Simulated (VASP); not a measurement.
Computed with LDA (Ceperley-Alder, Perdew-Zunger), VASP's LDA PAW potentials (set 64) (plane waves; VASP).

VASP input:

**KPOINTS**
```
Automatic mesh
0
Gamma
10 10 10
0 0 0
```

POSCAR:
```
Sb
1
    3.8651762534    -2.1504290574    -0.0277448413
    3.8651762534     2.1504290574    -0.0277448413
    2.6941434062     0.0000000000     3.5080325267
Sb
2
Direct
  0.2360395215   0.2360395215   0.2360395215
  0.7639604785   0.7639604785   0.7639604785
```

INCAR:
```
! general
SYSTEM =Sb
PREC   =Accurate
ENCUT  =500   ! plane-wave cut-off (eV)
LREAL  =.FALSE.
LASPH  =.TRUE.

! electronic loop
EDIFF  =1E-6
NELM   =100   ! most electronic steps
ALGO   =Normal
LMAXMIX=4   ! l cut-off of mixed one-centre charges

! smearing
ISMEAR =1
SIGMA  =0.1

! ions
IBRION =2
NSW    =40
ISIF   =3
EDIFFG =-0.02   ! ionic stop

! output
LWAVE  =.FALSE.
LCHARG =.FALSE.
```

POTCAR, in this order: Sb (LDA.64 set). Program: vasp_std.

The run wrote:

**OUTCAR**
```
 ion  position               nearest neighbor table
   1  0.236  0.236  0.236-   2 2.91   2 2.91   2 2.91   2 3.28   2 3.28   2 3.28
   2  0.764  0.764  0.764-   1 2.91   1 2.91   1 2.91   1 3.28   1 3.28   1 3.28
  LATTYP: Found a trigonal (rhomboedric) cell.
 ALAT       =     4.4232004676
 COS(alpha) =     0.5272765975
 Subroutine PRICEL returns:
 Original cell was already a primitive cell.
 Subroutine GETGRP returns: Found 12 space group operations
The static configuration has the point symmetry D_3d.
The dynamic configuration has the point symmetry D_3d.
 Subroutine INISYM returns: Found 12 space group operations
 Subroutine IBZKPT returns following result:
 Found    116 irreducible k-points:

 Following reciprocal coordinates:
            Coordinates               Weight
  0.000000  0.000000  0.000000      1.000000
  0.100000 -0.000000 -0.000000      6.000000
  0.200000 -0.000000 -0.000000      6.000000
  0.300000 -0.000000 -0.000000      6.000000
  0.400000 -0.000000  0.000000      6.000000
  0.500000  0.000000  0.000000      3.000000
  0.100000  0.100000 -0.000000      6.000000
  0.200000  0.100000 -0.000000     12.000000
  0.300000  0.100000 -0.000000     12.000000
  0.400000  0.100000 -0.000000     12.000000
  0.500000  0.100000 -0.000000     12.000000
 -0.400000  0.100000 -0.000000     12.000000
 -0.300000  0.100000  0.000000     12.000000
 -0.200000  0.100000  0.000000     12.000000
 -0.100000  0.100000  0.000000      6.000000
  0.200000  0.200000 -0.000000      6.000000
  0.300000  0.200000 -0.000000     12.000000
  0.400000  0.200000  0.000000     12.000000
  0.500000  0.200000 -0.000000     12.000000
 -0.400000  0.200000 -0.000000     12.000000
 -0.300000  0.200000  0.000000     12.000000
 -0.200000  0.200000  0.000000      6.000000
  0.300000  0.300000 -0.000000      6.000000
  0.400000  0.300000  0.000000     12.000000
  0.500000  0.300000  0.000000     12.000000
 -0.400000  0.300000 -0.000000     12.000000
 -0.300000  0.300000  0.000000      6.000000
  0.400000  0.400000  0.000000      6.000000
  0.500000  0.400000  0.000000     12.000000
 -0.400000  0.400000  0.000000      6.000000
  0.500000  0.500000  0.000000      3.000000
  0.100000  0.100000  0.100000      2.000000
  0.200000  0.100000  0.100000      6.000000
  0.300000  0.100000  0.100000      6.000000
  0.400000  0.100000  0.100000      6.000000
  0.500000  0.100000  0.100000      6.000000
 -0.400000  0.100000  0.100000      6.000000
 -0.300000  0.100000  0.100000      6.000000
 -0.200000  0.100000  0.100000      6.000000
 -0.100000  0.100000  0.100000      6.000000
   k-points           NKPTS =    116   k-points in BZ     NKDIM =    116   number of bands    NBANDS=      9
   number of dos      NEDOS =    301   number of ions     NIONS =      2
   total plane-waves  NPLWV =  32768
   dimension x,y,z NGX =    32 NGY =   32 NGZ =   32
   dimension x,y,z NGXF=    64 NGYF=   64 NGZF=   64
   ions per type =               2
   PREC   = accura    normal or accurate (medium, high low for compatibility)
   ISTART =      0    job   : 0-new  1-cont  2-samecut
   ICHARG =      2    charge: 1-file 2-atom 10-const
   ISPIN  =      1    spin polarized calculation?
   LNONCOLLINEAR =      F non collinear calculations
   LSORBIT =      F    spin-orbit coupling
   INIWAV =      1    electr: 0-lowe 1-rand  2-diag
   ENCUT  =  500.0 eV  36.75 Ry    6.06 a.u.   8.06  8.06  8.06*2*pi/ulx,y,z
   NELM   =    100;   NELMIN=  2; NELMDL= -5     # of ELM steps
   EDIFF  = 0.1E-05   stopping-criterion for ELM
   LREAL  =      F    real-space projection
   NLSPLINE    = F    spline interpolate recip. space projectors
...
```

### OSZICAR
```
       N       E                     dE             d eps       ncg     rms          rms(c)
DAV:   1     0.383155621296E+02    0.38316E+02   -0.35586E+03  2088   0.846E+02
DAV:   2    -0.809936794761E+01   -0.46415E+02   -0.45452E+02  3156   0.126E+02
DAV:   3    -0.964279779905E+01   -0.15434E+01   -0.15233E+01  2447   0.289E+01
DAV:   4    -0.965490765256E+01   -0.12110E-01   -0.12108E-01  2689   0.311E+00
DAV:   5    -0.965500089492E+01   -0.93242E-04   -0.93241E-04  2383   0.257E-01    0.321E+00
DAV:   6    -0.963979470753E+01    0.15206E-01   -0.34012E-03  2340   0.370E-01    0.191E+00
DAV:   7    -0.963104342815E+01    0.87513E-02   -0.77348E-03  2226   0.557E-01    0.563E-02
DAV:   8    -0.963105503360E+01   -0.11605E-04   -0.15360E-04  2213   0.107E-01    0.168E-02
DAV:   9    -0.963105847411E+01   -0.34405E-05   -0.11742E-05  2552   0.253E-02    0.592E-03
DAV:  10    -0.963105805875E+01    0.41536E-06   -0.17501E-06  1317   0.852E-03
   1 F= -.96310581E+01 E0= -.96310433E+01  d E =-.963106E+01
```

OUTCAR:
```
------------------------ aborting loop because EDIFF is reached ----------------------------------------
  FORCE on cell =-STRESS in cart. coord.  units (eV):
  Direction    XX          YY          ZZ          XY          YZ          ZX
  --------------------------------------------------------------------------------------
  Total       -0.0098239      0.0035292      0.0020645      0.0000000     -0.0000000     -0.0044225
  in kB       -0.2684229      0.0964299      0.0564091      0.0000000     -0.0000000     -0.1208375
  external PRESSURE =      -0.0385279 kB  Pullay stress =       0.0000000 kB
  volume of cell :       58.64
      direct lattice vectors                 reciprocal lattice vectors
     3.865176253 -2.150429057 -0.027744841     0.128650983 -0.232511739 -0.098803017
     3.865176253  2.150429057 -0.027744841     0.128650983  0.232511739 -0.098803017
     2.694143406  0.000000000  3.508032527     0.002034987  0.000000000  0.283497215
 POSITION                                       TOTAL-FORCE (eV/Angst)
 -----------------------------------------------------------------------------------
      2.46059      0.00000      0.81494         0.012211      0.000000      0.004044
      7.96390      0.00000      2.63761        -0.012211      0.000000     -0.004044
 -----------------------------------------------------------------------------------
    total drift:                                0.000000     -0.000000     -0.000000
  FREE ENERGIE OF THE ION-ELECTRON SYSTEM (eV)
  ---------------------------------------------------
  free  energy   TOTEN  =        -9.6310580587 eV

  energy  without entropy=       -9.6310138668  energy(sigma->0) =       -9.63104333

 reached required accuracy - stopping structural energy minimisation
```
(Selected blocks of OUTCAR.)

OUTCAR:
```
 val. band max:        7.3946371859   @ k =   0.4000   0.1000   0.1000

 cond. band min:       7.4133903596   @ k =   0.5000   0.5000   0.5000


 Fermi energy:         7.3977900729

 k-point     1 :       0.0000    0.0000    0.0000
  band No.  band energies     occupation
      1      -5.4055      2.00000
      2       2.7774      2.00000
      3       5.4864      2.00000
      4       5.6288      2.00000
      5       5.6288      2.00000
      6       9.8135      0.00000
      7      10.3045      0.00000
      8      10.3045      0.00000
      9      12.4131      0.00000

 k-point     2 :       0.1000   -0.0000   -0.0000
  band No.  band energies     occupation
      1      -5.2930      2.00000
      2       2.2326      2.00000
      3       5.5134      2.00000
      4       5.6175      2.00000
      5       5.8975      2.00000
      6       9.6718      0.00000
      7       9.9838      0.00000
      8       9.9912      0.00000
      9      12.0564      0.00000

 k-point     3 :       0.2000   -0.0000   -0.0000
  band No.  band energies     occupation
      1      -4.9574      2.00000
      2       1.0801      2.00000
      3       5.5486      2.00000
      4       5.6029      2.00000
      5       6.3363      2.00000
      6       9.1262     -0.00000
      7       9.2546     -0.00000
      8       9.2894     -0.00000
      9      12.0928      0.00000

 k-point     4 :       0.3000   -0.0000   -0.0000
  band No.  band energies     occupation
      1      -4.4048      2.00000
      2      -0.2148      2.00000
      3       5.6184      2.00000
      4       5.6414      2.00000
      5       6.6493      2.00000
      6       8.3700     -0.00000
      7       8.5079     -0.00000
      8       8.5401     -0.00000
      9      12.8626      0.00000

 k-point     5 :       0.4000   -0.0000    0.0000
  band No.  band energies     occupation
      1      -3.6545      2.00000
      2      -1.4572      2.00000
      3       5.6678      2.00000
...
```

Unless said otherwise, spin-orbit coupling is left out, though it shifts the bands of the heavy elements here.

The crystal is elemental Sb in the A7 structure. It was relaxed first. It comes out as a semimetal, with no gap: the "val. band max" and "cond. band min" above are only the levels nearest the Fermi energy on this mesh, and band 6 falls to 7.29 eV, below the Fermi energy, at k = (0.5, 0, 0).
